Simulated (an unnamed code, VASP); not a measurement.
## Cross-check of TaP2S2 (1T-TaS2 under blue phosphorene, AB) between VASP and the unnamed code

Aim: how closely do two programs agree when they are given the same cell, functional and k mesh? Of the first pair: The structure shown is the start of the unnamed-code relaxation below; VASP solves that cell, so the two are compared at the walk's first step.

Program: the unnamed code. Level of theory: plane waves, with VASP 6.6.1 beside it; PBE with D3(BJ). Results are calculated unless marked as measured.

### Step 1. The structure

The cell holds 5 atoms: 2 S, 1 Ta and 2 P. Its edges and angles: a = 3.310 Å, b = 3.310 Å, c = 46.628 Å, α = 90.0°, β = 90.0°, γ = 120.0°. Vacuum lies along c.

### Step 2. The unnamed code: relaxation, PBE with D3(BJ)

The unnamed code runs on its default PAW (the set named soft_2) files.

The two programs are compared at the cell with which this relaxation starts, whose forces are those of its first step.

input.yaml reads:

```yaml
crystal:
  lattice:
    - [3.31, 0.0, 0.0]
    - [-1.655, 2.8665440865, 0.0]
    - [0.0, 0.0, 46.6279602428]
  atoms:
    - { symbol: S, position: [0.6666666667, 0.3333333333, 0.4160593751] }
    - { symbol: Ta, position: [0.0, 0.0, 0.4534613998], spin: 1.0 }
    - { symbol: S, position: [0.3333333333, 0.6666666667, 0.4908634246] }
    - { symbol: P, position: [0.0, 0.0, 0.5573471391] }
    - { symbol: P, position: [0.6666666667, 0.3333333333, 0.5839406249] }
  periodic: [true, true, false]
magnetization:
  spin_polarized: true
kpoints:
  mp_grid: { grid: [12, 12, 1] }
hamiltonian:
  xc: pbe
  dispersion: d3bj
scf:
  occupations: { method: fermi_dirac, width: 0.05 }
  convergence: { dr2_threshold: 1.0e-09 }
relax:
  f_tol: 0.004
  max_steps: 90
  cell: {}
output:
  write_potential: true
  write_density: true
  volumetric_format: npy
```

Command:

```
$ dft run input.yaml --threads 8 --pin off --max-ram 12288MiB --backend cpu --events-out ev --progress --plain --runs-dir out
```

Numbers of over 12 decimals in the logs are rounded to 6 here.

The program printed:

```text
Warning: relax.cell: scf.convergence.dr2_threshold = 1e-9 eV is looser than the 1.57313752467e-10 eV advised for a relaxation that steers and ends on the stress (1e-10 eV for each atom of the cell: 5, times the square of relax.cell.stress_2d_tol = 0.05 N/m over 17.8 Å (the atoms' height at the walk's start and 5 Å past either face), 2.805e-2 GPa, over a crystal's default 0.05). What an SCF threshold leaves in a stress goes as its square root, and in the free energy as the threshold itself, and one threshold admits the most on a small cell: [figures from the program's tests cut] Set scf.convergence.dr2_threshold to 1.57313752467e-10 eV or tighter. [rest of the remark cut]
Engine: dft, x86_64-unknown-linux-gnu
Pseudopotentials: kind: paw
Pseudopotential: S, paw, valence charge 6, recommended cutoff 420 eV (normal), S.paw
Pseudopotential: Ta, paw, valence charge 13, recommended cutoff 420 eV (normal), Ta.paw
Pseudopotential: P, paw, valence charge 5, recommended cutoff 420 eV (normal), P.paw
Functional definition: PBE
  parameter kappa = 0.804
  parameter beta = 0.066725
  exchange = pbe_x(kappa = kappa, mu = beta*pi^2/3)
  correlation = pbe_c(beta = beta)
Crystal: 5 atoms, lattice volume = 442.418 Å³
Basis set: ecut = 420 eV, 8771 PW (Γ), exchange–correlation on 48×48×640 points (8 copies of the dense FFT grid, shifted against one another)
Bands: 23, of which v1, the nominal top of the filled ones, is band 18 counted from 1 (17 counted from 0)
Symmetry: 6 space group operations
Space group: P3m1 (ITA 156), of the structure as read, at distance tolerance 7.6e-5 Å
Magnetic group: BNS 156.49 (UNI 1279), of the structure as read, at distance tolerance 7.6e-5 Å
k-points: 19 of 144 (time reversal used)
Non-local potential: S, projectors of the file, l = 0: 2, l = 1: 2, l = 2: 2
Non-local potential: Ta, projectors of the file, l = 0: 3, l = 1: 2, l = 2: 2, l = 3: 1
Non-local potential: P, projectors of the file, l = 0: 2, l = 1: 2, l = 2: 2
PAW form: soft (Blöchl's): semilocal exchange-correlation on the pseudo side does not see the compensation charge
PAW one-centre angular grid: S, 110 points (default); XC on 64 Gauss nodes
PAW one-centre angular grid: Ta, 590 points (default); XC on 64 Gauss nodes
PAW one-centre angular grid: P, 110 points (default); XC on 64 Gauss nodes
Starting moments: Σ|m| = 1 μB on 1 of 5 sites
Initial wavefunctions: pseudopotential atomic-orbital guess
Functional: x = pbe(κ = 0.804, μ = 0.219515), c = pbe(β = 0.066725)
SCF iter   1: F=—  HF=-13252.350966 eV  |F-HF|=—  |Δ(HF+E_count)|=         —  Δρ=1.17e-2 (↑1.17e-2 ↓9.59e-3)  dr2=2.54e0  dr2_m=4.91e-2  M=0.395 μB ∫|m|=0.560 μB  β_m=0.30  ethr=3.10e-3  ⟨swp⟩=15.3  Hψ=7534  notcnv=0
Mixer restart at iter 1: flushing history
preconditioner: auto → LDOS  [metal: Δε(μ)=0.021 eV  Ē_g=8.353 eV  σ=0.050 eV  W_gap=0.10  n_scr=26 (ndim 8)  ℏωp=9.2 eV  f_vac=0.740  D(μ)=1.38/eV (n_scr^D=10)]
spin=Collinear: LDOS preconditioning applied to the charge; magnetization (m = ρ↑ − ρ↓) channel mixes plain (no charge-response kernel on spin).
SCF iter   2: F=—  HF=-13251.921672 eV  |F-HF|=—  |Δ(HF+E_count)|=   4.29e-1  Δρ=7.83e-3 (↑7.83e-3 ↓6.20e-3)  dr2=9.23e-1  dr2_m=2.86e-2  M=0.353 μB ∫|m|=0.507 μB  β_m=0.52  ethr=3.10e-3  ⟨swp⟩=3.0  Hψ=1716  notcnv=0  defer=20
SCF iter   3: F=—  HF=-13251.788095 eV  |F-HF|=—  |Δ(HF+E_count)|=   1.34e-1  Δρ=1.99e-3 (↑1.99e-3 ↓1.90e-3)  dr2=2.33e-2  dr2_m=5.58e-3  M=0.245 μB ∫|m|=0.358 μB  β_m=0.65  ethr=2.64e-3  ⟨swp⟩=3.8  Hψ=2066  notcnv=0  defer=21
SCF iter   4: F=—  HF=-13251.820396 eV  |F-HF|=—  |Δ(HF+E_count)|=         —  Δρ=1.38e-3 (↑1.38e-3 ↓9.94e-4)  dr2=1.01e-2  dr2_m=5.29e-3  M=0.111 μB ∫|m|=0.172 μB  β_m=0.65  ethr=6.64e-5  ⟨swp⟩=4.0  Hψ=2574  notcnv=0  defer=10
SCF iter   5: F=—  HF=-13251.822537 eV  |F-HF|=—  |Δ(HF+E_count)|=   2.14e-3  Δρ=6.76e-4 (↑6.33e-4 ↓6.76e-4)  dr2=7.87e-3  dr2_m=1.47e-3  M=0.073 μB ∫|m|=0.112 μB  β_m=0.65  ethr=2.90e-5  ⟨swp⟩=3.4  Hψ=1889  notcnv=0  defer=10
SCF iter   6: F=—  HF=-13251.822328 eV  |F-HF|=—  |Δ(HF+E_count)|=   2.10e-4  Δρ=4.76e-4 (↑4.38e-4 ↓4.76e-4)  dr2=2.23e-3  dr2_m=7.83e-4  M=0.056 μB ∫|m|=0.085 μB  β_m=0.71  ethr=2.25e-5  ⟨swp⟩=2.6  Hψ=1512  notcnv=0  defer=10
[...]
relax step   8: F+E_penalty+E_count = -13252.34669212 eV  Δ(F+E_penalty+E_count) = -6.670e-6 eV  max|allowed force component| = 3.009e-4 eV/Å  Δτ_max = 0.0024 Å  P = +0.002 N/m  Ω = 440.565 Å³  energy of the carried Pulay correction = +5.469e-5 eV  fix = [c, alpha, beta]  reactions: c +0.000 N/m  (7 SCF iters, accepted)
Initial wavefunctions: pseudopotential atomic-orbital guess (no wavefunctions were taken with the density)
iter 1 solved again at ethr=1.20e-7 eV; its pass at ethr=3.10e-3 eV (dr2=4.21e-5 eV) is discarded
SCF iter   1: F=—  HF=-13252.346671 eV  |F-HF|=—  |Δ(HF+E_count)|=         —  Δρ=1.00e-6 (↑1.00e-6 ↓1.00e-6)  dr2=3.35e-9  dr2_m=1.87e-12  M=0.000 μB ∫|m|=0.000 μB  β_m=0.65  ethr=1.20e-7  ⟨swp⟩=6.6  Hψ=12748  notcnv=0
eigensolver tolerance schedule: the retry pair's looser diagonalisation over-reported the residual by 12549.04 of it (diagonalisation noise at 0.95 of the residual, at the tolerance the schedule requests for it); recorded, not acted on — ethr = c·dr2/N_el stays at c = 1.0e-1
spin=Collinear: LDOS preconditioning applied to the charge; magnetization (m = ρ↑ − ρ↓) channel mixes plain (no charge-response kernel on spin).
SCF iter   2: F=—  HF=-13252.346633 eV  |F-HF|=—  |Δ(HF+E_count)|=   3.80e-5  Δρ=4.10e-7 (↑4.10e-7 ↓4.09e-7)  dr2=1.69e-9  dr2_m=4.07e-13  M=0.000 μB ∫|m|=0.000 μB  β_m=0.47  ethr=9.59e-12  ⟨swp⟩=6.2  Hψ=3777  notcnv=0
SCF iter   3: F=—  HF=-13252.346633 eV  |F-HF|=—  |Δ(HF+E_count)|=   1.62e-9  Δρ=2.69e-7 (↑2.69e-7 ↓2.68e-7)  dr2=2.86e-10  dr2_m=2.26e-13  M=0.000 μB ∫|m|=0.000 μB  β_m=0.69  ethr=4.84e-12  ⟨swp⟩=2.9  Hψ=1452  notcnv=0
SCF iter   4: F=-13252.346633 eV  HF=-13252.346633 eV  |F-HF|=5.49e-10  |Δ(HF+E_count)|=  6.68e-10  Δρ=3.03e-8 (↑2.93e-8 ↓3.03e-8)  dr2=2.74e-11  dr2_m=1.11e-14  M=0.000 μB ∫|m|=0.000 μB  ethr=1.00e-12  ⟨swp⟩=12.3  Hψ=7891  notcnv=0
the starting moments were not kept: the SCF closed with an absolute magnetisation of 3.0e-7 μB, where they sum to 1 μB in size (1 site). That is at most 0.1 of that sum. Measured as dr2_m measures the in/out step, that magnetisation stands 9.5e-15 eV from none, at or under the dr2_threshold of 1.0e-9 eV: it is no larger than a step whose dr2_m would equal this threshold.
SCF 9 converged in 4 iterations: F = -13252.346633 eV  dr2 = 2.74e-11
relax step   9: F+E_penalty+E_count = -13252.34663322 eV  Δ(F+E_penalty+E_count) = +5.889e-5 eV  max|allowed force component| = 2.869e-4 eV/Å  Δτ_max = 0.0000 Å  P = +0.003 N/m  Ω = 440.565 Å³  fix = [c, alpha, beta]  reactions: c +0.000 N/m  stress off target by 2.95e-3 N/m on what of the cell is left free  SCF on the basis re-selected at this cell (its energy is not comparable with the rows above)  (4 SCF iters)
basis re-selected at this cell: Δ(F+E_penalty+E_count) = +5.889e-5 eV, ΔP = +0.001 N/m vs the last step (what re-selecting the basis moved, of the pressure what is left beyond the Pulay correction that the steps carried, after the strain that the cell walked since its last selection, with what the two solves' SCF thresholds leave and, on support functions, any second-order correction that the steps lacked; it is no m [...]
WARN: The output density's exchange-correlation potential varies sharply where the density is thin. Do not read a vacuum level from v_tot or v_xc, or from such a field of the output density. On a cell that repeats whose density bears no net charge and no dipole along the vacuum's axis use v_es (v_loc + v_h of the components); under efield.dipole_correction with no amplitude use v_es + v_field, which holds any externa [...]
SCF converged after 4 iterations
Magnetization: 0.0000 μB (17.5000 up, 17.5000 down)
Absolute magnetization: 0.0000 μB (∫|ρ↑−ρ↓|, with the PAW one-centre terms)
Spin contamination: 0.0000 ħ² per cell (⟨S²⟩ above its minimum at these occupations)
Per-site moments (μB) at R_I (Å): [(-2.3547680256155526e-8, 1.018102), (1.1490351381853398e-7, 1.015080), (1.582398475845307e-8, 1.015080), (-3.996395428099647e-9, 0.935653), (3.752610515412237e-9, 0.935653)]
Free energy (F): -13252.346633 eV
Harris-Foulkes:  -13252.346633 eV  (|F-HF|=5.49e-10)
Internal energy: -13252.331082 eV  (E = F + TS)
E sigma→0 (E₀):  -13252.338858 eV
Entropy (-TS):   -0.015551 eV (-3.110 meV/atom)
Fermi energy:    -5.072229 eV
--- Per-component energies (eV) ---
  E_band       = -691.880537
  E_kinetic    = 719.937897
  E_local      = -104714.040954  (includes V_loc(G=0)·N_el)
  E_nonlocal   = 139.270915
  E_hartree    = 51900.722494
  E_xc         = -535.582707
  E_vxc        = -500.328138  (∫ρ·V_xc dr)
  E_paw        = -10735.971878  (= ΣΔE_a)
  E_vpaw       = -138.166097  (= ΣTr[D̂ρ^β])
  E_aug_tail   = 0.000162  (compensation charges beyond the density's cutoff)
  E_ewald      = 49974.946243
  E_disp       = -1.613253  (pairwise vdW)
  E_smearing   = -0.015551  (= −TS)
  E_closure    = -0.000000  (closes the sum)
  Σ components = -13252.346633   (vs F -13252.346633, Δ=0.00e0)
--- Forces (eV/Å), atoms counted from 1 ---
  atom   1  S     -0.00000000     0.00000000     0.00009703
  atom   2  Ta     0.00000000    -0.00000000     0.00019425
  atom   3  S      0.00000000    -0.00000000    -0.00028685
  atom   4  P     -0.00000000     0.00000000    -0.00023138
  atom   5  P      0.00000000    -0.00000000     0.00022737
  max |Σ_I F_I| component: 4.18e-7 eV/Å
--- 2D stress c σ (N/m, compression-positive) ---
        0.002945      -0.000000       0.000000
       -0.000000       0.002945       0.000000
        0.000000       0.000000       0.000000
  P = ½ c Tr σ = 0.0029 N/m
--- Band table (eV; the first three rows and the last of 38) ---
  k-point 0 ↑: bands = [... 14 lower, -6.0771, -5.6666, -5.6666, -4.8395, -4.8395, -4.5378, -2.6543, -2.4480, ... 1 higher]
  k-point 1 ↑: bands = [... 14 lower, -6.5160, -6.0932, -6.0228, -4.8162, -4.3912, -4.2061, -2.7559, -2.1407, ... 1 higher]
  k-point 2 ↑: bands = [... 14 lower, -7.2529, -6.6325, -5.9722, -5.1397, -3.7934, -3.7880, -3.3073, -1.6513, ... 1 higher]
  k-point 18 ↓: bands = [... 14 lower, -8.6786, -7.9445, -7.7373, -4.0930, -3.5420, -3.3809, -3.2422, -1.2900, ... 1 higher]
  the weakly bound empty levels are not read free of the cell's end (no_gap_told)
--- Relaxed structure (8 steps of the walk, 7 accepted, 1 SCFs on fresh bases) ---
  F+E_penalty+E_count = -13252.34663322 eV   max|allowed force component| = 2.869e-4 eV/Å   (the final SCF, on the basis selected at the relaxed cell)
  cell:  # Å, volume = 440.5655 Å³
    - [3.303062, 0.0, 0]
    - [-1.651531, 2.860536, 0]
    - [0, 0, 46.6279602428]
  atoms:
    - { symbol: S, position: [0.666667, 0.333333, 0.424027] }
    - { symbol: Ta, position: [-2.1512042858111604e-17, -1.4802973661453253e-17, 0.457629] }
    - { symbol: S, position: [0.333333, 0.666667, 0.490983] }
    - { symbol: P, position: [-2.6812609260740163e-17, -1.4802973661453342e-17, 0.551347] }
    - { symbol: P, position: [0.666667, 0.333333, 0.577685] }
```

Elapsed: 50 s, on 8 threads of Intel Xeon 6975P-C (Granite Rapids), shared host; peak memory 1.3 GiB.

Reading the cycles: dr2 is the Hartree energy of the density residual (eV), the measure of convergence; HF is the Harris–Foulkes estimate of the energy, which meets the free energy F at convergence.

(Continued in part 2 of 2.)

[Lines on the potential files, build, host, timing and source positions are cut from VASP's logs without a mark.]

[Logs are printed without paths, hosts, clocks, repeated set-up lines and the standing remarks that a program may print on its own settings, such as how far it seeks lower states.]

[Hosts, paths, dates, database ids (printed as entryN), source tags and the programs' standing remarks are cut or masked in the printed files.]

[VASP runs that did not converge can be left out without a line of their own.]
